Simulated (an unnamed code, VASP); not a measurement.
# Cross-check of W5S (W(100), 5 layers, one monolayer of S on hollow sites) between VASP and the unnamed code

Wanted: the spread between two codes on one cell, functional and k mesh. Of the first pair: The structure shown is the start of the unnamed-code relaxation below; VASP solves that cell, so the two are compared at the walk's first step.

Program: the unnamed code. Level of theory: plane waves, with VASP 6.6.1 beside it; PBE. Results are calculated unless marked as measured.

## (1) Starting point

The cell holds 6 atoms: 5 W and 1 S. Cell: a = 3.160 Å, b = 3.160 Å, c = 25.320 Å, α = 90.0°, β = 90.0°, γ = 90.0°. Vacuum lies along c.

## (2) the unnamed code: relaxation, PBE

The unnamed code runs on its default PAW (the set named soft_2) files.

The two programs are compared at the cell with which this relaxation starts, whose forces are those of its first step.

input.yaml

```yaml
crystal:
  lattice:
    - [3.16, 0.0, 0.0]
    - [0.0, 3.16, 0.0]
    - [0.0, 0.0, 25.32]
  atoms:
    - { symbol: W, position: [0.0, 0.0, 0.3278041074] }
    - { symbol: W, position: [0.5, 0.5, 0.3902053712] }
    - { symbol: W, position: [0.0, 0.0, 0.4526066351] }
    - { symbol: W, position: [0.5, 0.5, 0.5150078989] }
    - { symbol: W, position: [0.0, 0.0, 0.5774091627] }
    - { symbol: S, position: [0.5, 0.5, 0.6351319227] }
kpoints:
  mp_grid: { grid: [8, 8, 1] }
hamiltonian:
  xc: pbe
scf:
  occupations: { method: fermi_dirac, width: 0.1 }
  convergence: { dr2_threshold: 1.0e-08 }
efield:
  axis: 3
  dipole_correction: true
  ramp_position: 0.97
  ramp_width: 0.04
relax:
  f_tol: 0.01
  constraints: [{ sites: [0, 1, 2] }]
output:
  write_potential: true
  write_density: true
  volumetric_format: npy
```

Started as:

```sh
> dft run input.yaml --threads 4 --pin off --max-ram 8192MiB --backend cpu --events-out ev --progress --plain --runs-dir out
```

Numbers of over 12 decimals in the logs are rounded to 6 here.

Output:

```text
Engine: dft, x86_64-unknown-linux-gnu
Pseudopotentials: kind: paw
Pseudopotential: W, paw, valence charge 14, recommended cutoff 420 eV (normal), W.paw
Pseudopotential: S, paw, valence charge 6, recommended cutoff 420 eV (normal), S.paw
Functional definition: PBE
  parameter kappa = 0.804
  parameter beta = 0.066725
  exchange = pbe_x(kappa = kappa, mu = beta*pi^2/3)
  correlation = pbe_c(beta = beta)
Crystal: 6 atoms, lattice volume = 252.835 Å³
Basis set: ecut = 420 eV, 4957 PW (Γ), exchange–correlation on 48×48×360 points (8 copies of the dense FFT grid, shifted against one another)
Bands: 46, of which v1, the nominal top of the filled ones, is band 38 counted from 1 (37 counted from 0)
Symmetry: 8 space group operations
Space group: P4mm (ITA 99), of the structure as read, at distance tolerance 6.3e-5 Å
k-points: 15 of 64
Non-local potential: W, projectors of the file, l = 0: 3, l = 1: 2, l = 2: 2, l = 3: 1
Non-local potential: S, projectors of the file, l = 0: 2, l = 1: 2, l = 2: 2
PAW form: soft (Blöchl's): semilocal exchange-correlation on the pseudo side does not see the compensation charge
PAW one-centre angular grid: W, 590 points (default); XC on 64 Gauss nodes
PAW one-centre angular grid: S, 110 points (default); XC on 64 Gauss nodes
Initial density: superposition of atomic densities (neutral atoms: chi_scale 0, normalization atom), corrected by the library's trained network
Initial wavefunctions: pseudopotential atomic-orbital guess
Functional: x = pbe(κ = 0.804, μ = 0.219515), c = pbe(β = 0.066725)
SCF iter   1: F=—  HF=-52823.482732 eV  |F-HF|=—  |Δ(HF+E_count)|=         —  Δρ=8.15e-3  dr2=3.53e0  ethr=1.77e-3  p=-0.055 e·Å  D=-3.93e-2 V/Å  ΔV_dip=0.99 eV  dr2_dipole=1.52e0  V_vac-E_F(+/−)=5.13/4.14 eV  ⟨swp⟩=8.9  Hψ=3429  notcnv=0
efield: sawtooth ramp at fractional position 0.9700 (set: `efield.ramp_position`, or a place that a band, a saddle search or an elastic batch's reference lends), width 0.0400; the density the first Hamiltonian is built on has a dipole p = -0.055 e·Å; the dipole correction subtracts the counter field D = -3.93e-2 V/Å, which shifts the + side's vacuum level by +0.99 eV against the − side's; the planar-averaged density in the ramp window peaks in size at 1.6e-5 e/Å³
preconditioner: auto → LDOS  [metal: Δε(μ)=0.074 eV  Ē_g=5.268 eV  σ=0.100 eV  W_gap=0.18  n_scr=52 (ndim 8)  ℏωp=14.0 eV  f_vac=0.556  D(μ)=5.31/eV (n_scr^D=14)  β→1.0]
SCF iter   2: F=—  HF=-52823.421129 eV  |F-HF|=—  |Δ(HF+E_count)|=   6.16e-2  Δρ=2.99e-3  dr2=7.68e-2  ethr=1.77e-3  p=-0.046 e·Å  D=-3.28e-2 V/Å  ΔV_dip=0.83 eV  dr2_dipole=1.24e-6  V_vac-E_F(+/−)=5.08/4.25 eV  ⟨swp⟩=2.0  Hψ=881  notcnv=0
SCF iter   3: F=—  HF=-52823.416532 eV  |F-HF|=—  |Δ(HF+E_count)|=   4.60e-3  Δρ=1.21e-3  dr2=1.35e-2  ethr=1.01e-4  p=-0.042 e·Å  D=-3.01e-2 V/Å  ΔV_dip=0.76 eV  dr2_dipole=1.61e-3  V_vac-E_F(+/−)=5.04/4.28 eV  ⟨swp⟩=2.1  Hψ=1001  notcnv=0
SCF iter   4: F=—  HF=-52823.415569 eV  |F-HF|=—  |Δ(HF+E_count)|=   9.62e-4  Δρ=2.20e-4  dr2=1.14e-3  ethr=1.77e-5  p=-0.042 e·Å  D=-2.99e-2 V/Å  ΔV_dip=0.76 eV  dr2_dipole=5.97e-4  V_vac-E_F(+/−)=5.03/4.27 eV  ⟨swp⟩=2.1  Hψ=901  notcnv=0
SCF iter   5: F=—  HF=-52823.415584 eV  |F-HF|=—  |Δ(HF+E_count)|=   1.49e-5  Δρ=6.41e-5  dr2=3.00e-5  ethr=1.50e-6  p=-0.041 e·Å  D=-2.94e-2 V/Å  ΔV_dip=0.75 eV  dr2_dipole=1.14e-5  V_vac-E_F(+/−)=5.02/4.28 eV  ⟨swp⟩=2.0  Hψ=929  notcnv=0
SCF iter   6: F=—  HF=-52823.415574 eV  |F-HF|=—  |Δ(HF+E_count)|=   9.97e-6  Δρ=2.23e-5  dr2=1.95e-6  ethr=3.95e-8  p=-0.041 e·Å  D=-2.92e-2 V/Å  ΔV_dip=0.74 eV  dr2_dipole=1.16e-7  V_vac-E_F(+/−)=5.02/4.28 eV  ⟨swp⟩=2.5  Hψ=1056  notcnv=0
SCF iter   7: F=—  HF=-52823.415659 eV  |F-HF|=—  |Δ(HF+E_count)|=   8.45e-5  Δρ=7.07e-6  dr2=6.97e-7  ethr=2.56e-9  p=-0.041 e·Å  D=-2.91e-2 V/Å  ΔV_dip=0.74 eV  dr2_dipole=2.60e-9  V_vac-E_F(+/−)=5.02/4.28 eV  ⟨swp⟩=3.1  Hψ=1413  notcnv=0
SCF iter   8: F=—  HF=-52823.415659 eV  |F-HF|=—  |Δ(HF+E_count)|=   1.31e-7  Δρ=2.58e-6  dr2=3.55e-8  ethr=9.17e-10  p=-0.041 e·Å  D=-2.90e-2 V/Å  ΔV_dip=0.73 eV  dr2_dipole=3.40e-10  V_vac-E_F(+/−)=5.02/4.28 eV  ⟨swp⟩=2.1  Hψ=906  notcnv=0
SCF iter   9: F=—  HF=-52823.415659 eV  |F-HF|=—  |Δ(HF+E_count)|=   3.62e-8  Δρ=1.49e-6  dr2=1.61e-8  ethr=1.32e-11  p=-0.041 e·Å  D=-2.90e-2 V/Å  ΔV_dip=0.73 eV  dr2_dipole=4.32e-11  V_vac-E_F(+/−)=5.02/4.28 eV  ⟨swp⟩=11.9  Hψ=5568  notcnv=0
SCF iter  10: F=-52823.415659 eV  HF=-52823.415659 eV  |F-HF|=1.32e-9  |Δ(HF+E_count)|=   3.85e-9  Δρ=4.54e-7  dr2=1.04e-9  ethr=1.32e-11  p=-0.041 e·Å  D=-2.90e-2 V/Å  ΔV_dip=0.73 eV  dr2_dipole=2.26e-14  V_vac-E_F(+/−)=5.02/4.28 eV  ⟨swp⟩=10.9  Hψ=4999  notcnv=0
SCF 1 converged in 10 iterations: F = -52823.415659 eV  dr2 = 1.04e-9
  greatest PAW one-centre occupation: 1.000 electrons in one spin orbital (limit 2), on the W atom at site 0 (counted from 0), in its partial waves of l = 0
[...]
SCF iter   8: F=-52823.649772 eV  HF=-52823.649772 eV  |F-HF|=2.70e-9  |Δ(HF+E_count)|=   1.32e-8  Δρ=4.08e-7  dr2=8.46e-10  ethr=1.32e-11  p=-0.016 e·Å  D=-1.13e-2 V/Å  ΔV_dip=0.29 eV  dr2_dipole=6.45e-12  V_vac-E_F(+/−)=4.53/4.25 eV  ⟨swp⟩=10.4  Hψ=4677  notcnv=0
SCF 4 converged in 8 iterations: F = -52823.649772 eV  dr2 = 8.46e-10
relax step   4: F+E_penalty+E_count = -52823.64977182 eV  Δ(F+E_penalty+E_count) = -3.526e-3 eV  max|allowed force component| = 2.892e-2 eV/Å  Δτ_max = 0.0333 Å  (8 SCF iters, accepted)
SCF iter   1: F=—  HF=-52823.649708 eV  |F-HF|=—  |Δ(HF+E_count)|=         —  Δρ=9.29e-5  dr2=1.36e-4  ethr=6.75e-7  p=-0.016 e·Å  D=-1.13e-2 V/Å  ΔV_dip=0.29 eV  dr2_dipole=3.56e-5  V_vac-E_F(+/−)=4.53/4.25 eV  ⟨swp⟩=2.2  Hψ=1218  notcnv=0
efield: sawtooth ramp at fractional position 0.9700 (set: `efield.ramp_position`, or a place that a band, a saddle search or an elastic batch's reference lends), width 0.0400; the density the first Hamiltonian is built on has a dipole p = -0.016 e·Å; the dipole correction subtracts the counter field D = -1.13e-2 V/Å, which shifts the + side's vacuum level by +0.29 eV against the − side's; the planar-averaged density in the ramp window peaks in size at 1.5e-6 e/Å³
preconditioner: auto → LDOS  [metal: Δε(μ)=0.038 eV  Ē_g=5.486 eV  σ=0.100 eV  W_gap=0.09  n_scr=52 (ndim 8)  ℏωp=14.0 eV  f_vac=0.563  D(μ)=4.89/eV (n_scr^D=14)  β→1.0]
SCF iter   2: F=—  HF=-52823.649704 eV  |F-HF|=—  |Δ(HF+E_count)|=   4.14e-6  Δρ=4.88e-5  dr2=2.26e-5  ethr=1.79e-7  p=-0.016 e·Å  D=-1.13e-2 V/Å  ΔV_dip=0.29 eV  dr2_dipole=5.38e-7  V_vac-E_F(+/−)=4.53/4.25 eV  ⟨swp⟩=2.0  Hψ=1053  notcnv=0
SCF iter   3: F=—  HF=-52823.649730 eV  |F-HF|=—  |Δ(HF+E_count)|=   2.65e-5  Δρ=1.81e-5  dr2=3.05e-6  ethr=2.98e-8  p=-0.016 e·Å  D=-1.13e-2 V/Å  ΔV_dip=0.29 eV  dr2_dipole=2.60e-7  V_vac-E_F(+/−)=4.53/4.25 eV  ⟨swp⟩=2.8  Hψ=1334  notcnv=0
SCF iter   4: F=—  HF=-52823.649822 eV  |F-HF|=—  |Δ(HF+E_count)|=   9.19e-5  Δρ=3.09e-6  dr2=7.81e-8  ethr=4.01e-9  p=-0.016 e·Å  D=-1.13e-2 V/Å  ΔV_dip=0.29 eV  dr2_dipole=7.81e-9  V_vac-E_F(+/−)=4.53/4.25 eV  ⟨swp⟩=2.2  Hψ=894  notcnv=0
SCF iter   5: F=-52823.649822 eV  HF=-52823.649822 eV  |F-HF|=6.37e-9  |Δ(HF+E_count)|=   2.27e-8  Δρ=1.06e-6  dr2=4.99e-9  ethr=1.32e-11  p=-0.016 e·Å  D=-1.13e-2 V/Å  ΔV_dip=0.29 eV  dr2_dipole=4.93e-10  V_vac-E_F(+/−)=4.53/4.25 eV  ⟨swp⟩=12.2  Hψ=5662  notcnv=0
SCF 5 converged in 5 iterations: F = -52823.649822 eV  dr2 = 4.99e-9
relax step   5: F+E_penalty+E_count = -52823.64982193 eV  Δ(F+E_penalty+E_count) = -5.011e-5 eV  max|allowed force component| = 6.996e-4 eV/Å  Δτ_max = 0.0023 Å  (5 SCF iters, accepted)
NSCF: frozen V_eff on 15 k-points
the band table was solved once a step of the walk had ended and its energy, with any forces and stress, was formed, with the checks that follow a solve (3253 applications of the Hamiltonian). They found nothing against the state; the energy, forces and stress were not computed again (output.eigenvalues in the input reference)
WARN: The input density's exchange-correlation potential varies sharply where the density is thin. Do not read a vacuum level from v_tot or v_xc, or from such a field of the output density. On a cell that repeats whose density bears no net charge and no dipole along the vacuum's axis use v_es (v_loc + v_h of the components); under efield.dipole_correction with no amplitude use v_es + v_field, which holds any external [...]
SCF converged after 5 iterations
Free energy (F): -52823.649822 eV
Harris-Foulkes:  -52823.649822 eV  (|F-HF|=6.37e-9)
Internal energy: -52823.488403 eV  (E = F + TS)
E sigma→0 (E₀):  -52823.569112 eV
Entropy (-TS):   -0.161419 eV (-26.903 meV/atom)
Fermi energy:    5.023111 eV
Dipole field:    D = -0.011276 V/Å  (p = -0.015756 e·Å, saw-weighted, corrected)
Work function:   Φ+ = 4.5332 eV   Φ− = 4.2477 eV
Levels:          The Fermi level and band energies are counted from a zero that moves with the ramp; work functions are not
--- Per-component energies (eV) ---
  E_band       = -1647.000721
  E_kinetic    = 2351.898397
  E_local      = -98875.938690  (includes V_loc(G=0)·N_el)
  E_nonlocal   = 34.508663
  E_hartree    = 48374.784190
  E_xc         = -1427.659025
  E_vxc        = -1276.014161  (∫ρ·V_xc dr)
  E_paw        = -43413.248044  (= ΣΔE_a)
  E_vpaw       = -630.507687  (= ΣTr[D̂ρ^β])
  E_aug_tail   = -0.000292  (compensation charges beyond the density's cutoff)
  E_efield     = 0.000089  (sawtooth field / dipole correction)
  E_vefield    = -0.507704  (∫n·V_field dr)
  E_ewald      = 40132.166309
  E_smearing   = -0.161419  (= −TS)
  E_closure    = 0.000000  (closes the sum)
  Σ components = -52823.649822   (vs F -52823.649822, Δ=0.00e0)
--- Forces (eV/Å), atoms counted from 1 ---
  atom   1  W      0.00000000     0.00000000     1.38654161
  atom   2  W     -0.00000000     0.00000000    -1.75449894
  atom   3  W      0.00000000     0.00000000     0.36841281
  atom   4  W      0.00000000     0.00000000     0.00018155
  atom   5  W      0.00000000    -0.00000000     0.00004007
  atom   6  S     -0.00000000    -0.00000000    -0.00069956
  max |Σ_I F_I| component: 2.25e-5 eV/Å
--- Band table (eV; the first three rows and the last of 15) ---
  k-point 0: bands = [... 34 lower, 4.2131, 4.2808, 4.2808, 4.7665, 5.1038, 5.3663, 5.3663, 5.7805, ... 4 higher]
  k-point 1: bands = [... 34 lower, 4.2332, 4.2782, 4.3968, 4.8283, 4.9861, 5.3726, 5.6586, 5.8022, ... 4 higher]
  k-point 2: bands = [... 34 lower, 4.0250, 4.1537, 4.2648, 4.5694, 4.9020, 5.3823, 5.7795, 5.9490, ... 4 higher]
  k-point 14: bands = [... 34 lower, 4.3912, 4.3912, 5.8554, 6.9947, 7.1923, 7.1923, 7.2844, 7.6408, ... 4 higher]
--- Relaxed structure (5 steps of the walk, 4 accepted, 0 SCFs on fresh bases) ---
  F+E_penalty+E_count = -52823.64982193 eV   max|allowed force component| = 6.996e-4 eV/Å
  atoms:
    - { symbol: W, position: [0.0, 0.0, 0.327804] }
    - { symbol: W, position: [0.500000, 0.500000, 0.390205] }
    - { symbol: W, position: [0.0, 0.0, 0.452607] }
    - { symbol: W, position: [0.500000, 0.500000, 0.513397] }
    - { symbol: W, position: [4.637606931523672e-18, 0, 0.580388] }
    - { symbol: S, position: [0.500000, 0.500000, 0.626589] }
```

It took 28 s on 4 threads of Intel Xeon at 2.70GHz, shared host; peak memory 0.66 GiB.

[end of part 1 of 2]

[Lines on the potential files, build, host, timing and source positions are cut from VASP's logs without a mark.]

[Logs are printed without paths, hosts, clocks, repeated set-up lines and the standing remarks that a program may print on its own settings, such as how far it seeks lower states.]

[Hosts, paths, dates, database ids (printed as entryN), source tags and the programs' standing remarks are cut or masked in the printed files.]

[VASP runs that did not converge can be left out without a line of their own.]
